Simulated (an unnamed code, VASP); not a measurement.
# RbSe4F: VASP beside the unnamed code, part 2 of 2

One calculation is typed for both programs; each brings its own data sets. How far apart do they land? The cell is generated by rule, not measured, and may not be a known phase. The two relaxations start from unlike cells of this crystal (the structure described is the unnamed code's start), so only their ends are compared.

VASP 6.6.1 and the unnamed code.

So far: The starting structure; VASP: relaxation of cell and atoms, LDA.

The structure was built from a prototype and need not be the compound's stable phase.

### Step 3. The unnamed code: relaxation of cell and atoms, LDA

Level of this step: the unnamed code beside VASP: Kohn-Sham DFT, plane waves, LDA (unnamed code).

Unnamed-code runs on norm-conserving files, of PseudoDojo where its log says so.

Its own start cell and the same functional (in two slightly different forms), mesh and smearing now go to the unnamed code, which takes its cutoff from its data sets.

input.yaml reads:

```yaml
crystal:
  lattice:
    - [0.0, 4.4778237089, 4.4778237089]
    - [4.4778237089, 0.0, 4.4778237089]
    - [4.4778237089, 4.4778237089, 0.0]
  atoms:
    - { symbol: Rb, position: [0.5, 0.5, 0.5] }
    - { symbol: F, position: [0.0, 0.0, 0.0] }
    - { symbol: Se, position: [0.1832201242, 0.1230471721, 0.1230471721] }
    - { symbol: Se, position: [0.5706855315, 0.1230471721, 0.1230471721] }
    - { symbol: Se, position: [0.1230471721, 0.1832201242, 0.5706855315] }
    - { symbol: Se, position: [0.1230471721, 0.5706855315, 0.1832201242] }
kpoints:
  mp_grid: { grid: [8, 8, 8] }
hamiltonian:
  xc: lda
  pseudopotentials: { kind: nc }
scf:
  occupations: { method: methfessel_paxton, width: 0.2 }
output:
  forces: true
  stress: true
  eigenvalues: true
relax:
  adjacent_minimum: "off"
  f_tol: 0.002
  max_steps: 120
  cell: { stress_tol: 0.03 }
```

Command:

```bash
> dft run input.yaml --threads 4 --pin off --max-ram 14336MiB --backend cpu --events-out ev --progress --plain --runs-dir out
```

Numbers of over 12 decimals in the logs are rounded to 6 here.

Output:

```text
Engine: dft, x86_64-unknown-linux-gnu
Pseudopotentials: kind: nc
Pseudopotential: Rb, nc, valence charge 9, recommended cutoff 571.439111 eV (normal), Rb.nc.paw (PseudoDojo's, or run here from an input of PseudoDojo's: the run reads no file of this project's for it)
Pseudopotential: F, nc, valence charge 7, recommended cutoff 1142.878222 eV (normal), F.nc.paw (PseudoDojo's, or run here from an input of PseudoDojo's: the run reads no file of this project's for it)
Pseudopotential: Se, nc, valence charge 16, recommended cutoff 1170.089609 eV (normal), Se.nc.paw (PseudoDojo's, or run here from an input of PseudoDojo's: the run reads no file of this project's for it)
Functional definition: SPW92
  exchange = slater_x
  correlation = pw_c
Crystal: 6 atoms, lattice volume = 179.569 Å³
Basis set: ecut = 1170.089609 eV, 16361 PW (Γ)
Bands: 48, of which v1, the nominal top of the filled ones, is band 40 counted from 1 (39 counted from 0)
Symmetry: 8 space group operations
Space group: I-4m2 (ITA 119), of the structure as read, at distance tolerance 5.6e-5 Å
k-points: 59 of 512 (time reversal used)
Non-local potential: Rb, projectors of the file, l = 0: 2, l = 1: 2, l = 2: 2
Non-local potential: F, projectors of the file, l = 0: 2, l = 1: 2, l = 2: 1
Non-local potential: Se, projectors of the file, l = 0: 2, l = 1: 2, l = 2: 2
Initial density: superposition of atomic densities (chi_scale 0.1, normalization cell, long waves kept (reshape's long-wave potential 0.00 eV rms))
Initial wavefunctions: pseudopotential atomic-orbital guess
Functional: x = slater, c = lda
SCF iter   1: F=—  HF=-14613.738767 eV  |F-HF|=—  |Δ(HF+E_count)|=         —  Δρ=2.60e-1  dr2=1.74e2  ethr=3.10e-3  ⟨swp⟩=8.7  Hψ=12768  notcnv=0
preconditioner: auto → LDOS  [metal: Δε(μ)=0.033 eV  Ē_g=10.704 eV  σ=0.200 eV  W_gap=0.14  n_scr=50 (ndim 8)  ℏωp=17.1 eV  f_vac=0.205  D(μ)=2.07/eV (n_scr^D=14)  β→1.0]
SCF iter   2: F=—  HF=-14598.300892 eV  |F-HF|=—  |Δ(HF+E_count)|=    1.54e1  S|Δr|=    0.00e0  Δρ=1.03e-1  dr2=1.08e1  ethr=3.10e-3  ⟨swp⟩=5.1  Hψ=8656  notcnv=0  defer=144
SCF iter   3: F=—  HF=-14595.697238 eV  |F-HF|=—  |Δ(HF+E_count)|=    2.60e0  S|Δr|=    0.00e0  Δρ=3.18e-2  dr2=2.17e0  ethr=3.10e-3  ⟨swp⟩=4.7  Hψ=6549  notcnv=0  defer=113
SCF iter   4: F=—  HF=-14595.255355 eV  |F-HF|=—  |Δ(HF+E_count)|=   4.42e-1  S|Δr|=    0.00e0  Δρ=1.29e-2  dr2=4.58e-1  ethr=2.71e-3  ⟨swp⟩=2.2  Hψ=4256  notcnv=0  defer=112
SCF iter   5: F=—  HF=-14595.138878 eV  |F-HF|=—  |Δ(HF+E_count)|=   1.16e-1  S|Δr|=    0.00e0  Δρ=2.68e-3  dr2=1.81e-2  ethr=5.73e-4  ⟨swp⟩=2.0  Hψ=3875  notcnv=0  defer=111
SCF iter   6: F=—  HF=-14595.134751 eV  |F-HF|=—  |Δ(HF+E_count)|=   4.13e-3  S|Δr|=    0.00e0  Δρ=1.11e-3  dr2=2.77e-3  ethr=2.27e-5  ⟨swp⟩=2.1  Hψ=4022  notcnv=0  defer=111
SCF iter   7: F=—  HF=-14595.134193 eV  |F-HF|=—  |Δ(HF+E_count)|=   5.59e-4  S|Δr|=    0.00e0  Δρ=1.37e-4  dr2=3.49e-5  ethr=3.47e-6  ⟨swp⟩=2.0  Hψ=3859  notcnv=0  defer=111
SCF iter   8: F=—  HF=-14595.133865 eV  |F-HF|=—  |Δ(HF+E_count)|=   3.27e-4  S|Δr|=    0.00e0  Δρ=2.30e-5  dr2=8.60e-7  ethr=4.36e-8  ⟨swp⟩=2.0  Hψ=3937  notcnv=0  defer=111
SCF iter   9: F=-14595.133865 eV  HF=-14595.133865 eV  |F-HF|=1.74e-8  |Δ(HF+E_count)|=   2.08e-7  S|Δr|=    0.00e0  Δρ=3.82e-6  dr2=2.57e-8  ethr=1.25e-10  ⟨swp⟩=16.9  Hψ=16696  notcnv=0
SCF 1 converged in 9 iterations: F = -14595.133865 eV  dr2 = 2.57e-8
relax step   1: F+E_penalty+E_count = -14595.13386504 eV  Δ(F+E_penalty+E_count) = +0.000e0 eV  max|allowed force component| = 4.601e-2 eV/Å  Δτ_max = 0.0000 Å  P = +0.991 GPa  Ω = 179.569 Å³  (9 SCF iters, dr2 threshold 1.00e-7 eV, accepted)
[...]
relax step  22: F+E_penalty+E_count = -14597.15817192 eV  Δ(F+E_penalty+E_count) = -1.065e-4 eV  max|allowed force component| = 9.349e-4 eV/Å  Δτ_max = 0.0011 Å  P = +0.014 GPa  Ω = 139.007 Å³  energy of the carried Pulay correction = -2.677e-5 eV  (5 SCF iters, dr2 threshold 3.31e-8 eV, accepted)
[...]
relax step  23: F+E_penalty+E_count = -14597.15819774 eV  Δ(F+E_penalty+E_count) = -2.582e-5 eV  max|allowed force component| = 9.368e-4 eV/Å  Δτ_max = 0.0000 Å  P = +0.013 GPa  Ω = 139.007 Å³  stress off target by 1.92e-2 GPa  SCF on the basis re-selected at this cell (its energy is not comparable with the rows above)  (7 SCF iters)
basis re-selected at this cell: Δ(F+E_penalty+E_count) = -2.582e-5 eV, ΔP = -0.000 GPa vs the last step (what re-selecting the basis moved, of the pressure what is left beyond the Pulay correction that the steps carried, after the strain that the cell walked since its last selection, with what the two solves' SCF thresholds leave and, on support functions, any second-order correction that the steps lacked; it is no m [...]
SCF converged after 7 iterations
Stability not checked: this state was not tested for a lower state beside it, because cold or Methfessel-Paxton smearing, or corrected tetrahedra, fill the levels in a way that the test cannot read (fill_not_monotonic; see scf.lower_state_search)
Free energy (F): -14597.158198 eV
Harris-Foulkes:  -14597.158198 eV  (|F-HF|=7.28e-12)
Internal energy: -14597.152224 eV  (E = F + TS)
E sigma→0 (E₀):  -14597.156704 eV
Entropy (-TS):   -0.005974 eV (-0.996 meV/atom)
Fermi energy:    7.767547 eV
--- Per-component energies (eV) ---
  E_band       = -1646.464552
  E_kinetic    = 9165.925879
  E_local      = -12208.173721  (includes V_loc(G=0)·N_el)
  E_nonlocal   = -5652.546823
  E_hartree    = 4599.641173
  E_xc         = -2933.505685
  E_vxc        = -2150.952206  (∫ρ·V_xc dr)
  E_ewald      = -7568.493048
  E_smearing   = -0.005974  (= −TS)
  E_closure    = -0.000000  (closes the sum)
  Σ components = -14597.158198   (vs F -14597.158198, Δ=0.00e0)
--- Forces (eV/Å), atoms counted from 1 ---
  atom   1  Rb     0.00000000     0.00000000    -0.00000000
  atom   2  F      0.00000000    -0.00000000    -0.00000000
  atom   3  Se    -0.00005724    -0.00093683    -0.00093683
  atom   4  Se    -0.00005724     0.00093683     0.00093683
  atom   5  Se     0.00005724     0.00093683    -0.00093683
  atom   6  Se     0.00005724    -0.00093683     0.00093683
  max |Σ_I F_I| component: 1.39e-17 eV/Å
--- Stress (GPa, compression-positive) ---
        0.001620      -0.000000       0.000000
       -0.000000       0.019234       0.000000
        0.000000       0.000000       0.019234
  P = ⅓ Tr σ = 0.0134 GPa (0.134 kbar)
--- Band table (eV; the first three rows and the last of 59) ---
  k-point 0: bands = [... 36 lower, 5.2459, 5.2459, 5.9943, 5.9943, 8.9336, 9.2941, 11.2447, 11.2447, ... 4 higher]
  k-point 1: bands = [... 36 lower, 4.8248, 4.9466, 6.6145, 6.6290, 8.5171, 9.0910, 11.0628, 11.2275, ... 4 higher]
  k-point 2: bands = [... 36 lower, 5.1390, 5.2529, 7.5531, 7.5723, 7.7226, 8.5338, 10.7165, 11.1892, ... 4 higher]
  k-point 58: bands = [... 36 lower, 5.9678, 5.9679, 6.9800, 6.9801, 8.3778, 9.1336, 9.4950, 10.9420, ... 4 higher]
--- Relaxed structure (20 steps of the walk, 20 accepted, 3 SCFs on fresh bases) ---
  F+E_penalty+E_count = -14597.15819774 eV   max|allowed force component| = 9.368e-4 eV/Å   (the final SCF, on the basis selected at the relaxed cell)
  cell:  # Å, volume = 139.0070 Å³
    - [0, 5.241186, 5.241186]
    - [2.530158, 0, 5.241186]
    - [2.530158, 5.241186, 0]
  atoms:
    - { symbol: Rb, position: [0.5, 0.500000, 0.5] }
    - { symbol: F, position: [3.77275720718159e-18, 7.812243220967346e-18, 7.76381781420868e-18] }
    - { symbol: Se, position: [0.342649, 1.7737648290994112e-6, 1.7737648290994112e-6] }
    - { symbol: Se, position: [0.657347, 1.7737648290716557e-6, 1.7737648290716557e-6] }
    - { symbol: Se, position: [1.7737648290994112e-6, 0.342649, 0.657347] }
    - { symbol: Se, position: [1.7737648291271668e-6, 0.657347, 0.342649] }
```

It took 12 min on 4 threads of Intel Xeon Platinum 8488C (Sapphire Rapids), shared host; peak memory 2 GiB.

### Step 4. Side by side

Known differences besides the potentials themselves: the data sets hold 80 valence electrons in the unnamed code (on norm-conserving files, of PseudoDojo where its log says so) and 40 in VASP; the cutoff is 1170.09 eV in the unnamed code and 600 eV in VASP; VASP's log shows a relativistic correction to its local exchange, the unnamed code's none; the unnamed code adds a Pulay correction to the stress that steers its cell, VASP none. Total energies have different zeros and are not compared.

Both answers:

```csv
quantity,unnamed code,VASP,difference
volume (Å³),139.01,139.35,-0.24 %
"edge a after relaxation, in the typed setting (Å)",7.412,7.418,-0.07 %
"edge b after relaxation, in the typed setting (Å)",5.820,5.824,-0.08 %
```

### Step 5. Results

- difference in volume (relaxation of cell and atoms, LDA): -0.24 %

In words: The difference in volume is -0.24 % (relaxation of cell and atoms, LDA), within the 1.2 % picked in this series as the mark of a large difference, as far as the stopping tolerances let one tell. The data sets hold unlike numbers of valence electrons (80 in the unnamed code and 40 in VASP), so part of the differences may come from the potentials. How closely two codes agree says nothing of how well the functional describes the real material.

[Lines on the potential files, build, host, timing and source positions are cut from VASP's logs without a mark.]

[Logs are printed without paths, hosts, clocks, repeated set-up lines and the standing remarks that a program may print on its own settings, such as how far it seeks lower states.]

[Hosts, paths, dates, database ids (printed as entryN), source tags and the programs' standing remarks are cut or masked in the printed files.]

[VASP runs that did not converge can be left out without a line of their own.]
